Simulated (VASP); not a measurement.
# AlAs (relaxed from the wurtzite structure, space group P6_3mc): computed properties

All values below come from PBEsol GGA, VASP's PBE PAW potentials (set 64) (plane waves; VASP).

For AlAs, the space group comes out as P6_3mc (186). The cell is a = b = 4.009 Å, c = 6.587 Å, α = β = 90.00°, γ = 120.00° and the volume per atom comes out as 22.92 Å³/atom. The band gap (over mesh and band path) comes out as 1.62 eV, the smallest direct gap (over mesh and band path) comes out as 1.70 eV and the band-edge character comes out as indirect, Γ to L-M at 0.22. The density is 3.69 g/cm³.

```yaml
crystal:
  lattice:
    - [4.00938, 0.00000, 0.00000]
    - [-2.00469, 3.47222, 0.00000]
    - [0.00000, 0.00000, 6.58662]
  atoms:
    - { symbol: Al, position: [0.33333, 0.66667, 0.00019] }
    - { symbol: Al, position: [0.66667, 0.33333, 0.50019] }
    - { symbol: As, position: [0.33333, 0.66667, 0.37481] }
    - { symbol: As, position: [0.66667, 0.33333, 0.87481] }
```

The structure was generated: AlAs was put into the wurtzite type (P6_3mc), which need not be its known phase. It was relaxed first, which changed the volume by +8 %. Symmetry was kept, so distortions that lower it aren't found.
